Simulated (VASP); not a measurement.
Input:

```yaml
crystal:
  lattice:
    - [0.00000, 2.83500, 2.83500]
    - [2.83500, 0.00000, 2.83500]
    - [2.83500, 2.83500, 0.00000]
  atoms:
    - { symbol: Zn, position: [0.00000, 0.00000, 0.00000] }
    - { symbol: Se, position: [0.25000, 0.25000, 0.25000] }
```

All values below come from r2SCAN meta-GGA, VASP's PBE PAW potentials (set 64) (plane waves; VASP). Settings: 520 eV cut-off, 9×9×9 Γ-centred mesh, tetrahedra with Blöchl corrections, potentials Zn Se.

### Question
Tabulate the total density of states (states/eV per cell) against energy (eV; zero at the valence-band maximum or, without a gap, the Fermi level).

### Answer

```
E (eV) | DOS (states/eV)
    -9.97 |  0.00
    -9.61 |  0.00
    -9.13 |  0.00
    -8.77 |  0.00
    -8.41 |  0.00
    -8.05 |  0.00
    -7.57 |  0.00
    -7.21 |  0.00
    -6.85 |  0.00
    -6.49 | ############################## 13.0
    -6.01 | ##### 2.37
    -5.65 |  0.00
    -5.29 |  0.00
    -4.93 | ## 0.68
    -4.45 | ### 1.09
    -4.09 | ## 0.66
    -3.73 | # 0.41
    -3.37 | # 0.31
    -2.89 | #### 1.62
    -2.53 | ### 1.29
    -2.17 | #### 1.92
    -1.81 | #### 1.87
    -1.33 | #### 1.87
    -0.97 | #### 1.78
    -0.61 | ## 0.87
    -0.25 | # 0.36
     0.23 |  0.00
     0.59 |  0.00
     0.95 |  0.00
     1.31 |  0.00
     1.79 |  0.00
     2.15 |  0.00
     2.51 |  0.02
     2.87 |  0.05
     3.35 | # 0.29
     3.71 | ## 0.82
     4.07 | ### 1.36
     4.43 | ##### 2.04
     4.91 | ## 0.90
     5.27 | # 0.62
```
The rows are widely spaced points of the curve. They don't resolve the narrow Zn 3d peak, so its true height and its number of electrons can't be read from them.

Within 2 eV below the valence-band maximum the largest weight inside VASP's projection spheres is Se p.

The compound is ZnSe in the zinc blende structure. The cell was not relaxed at this level.
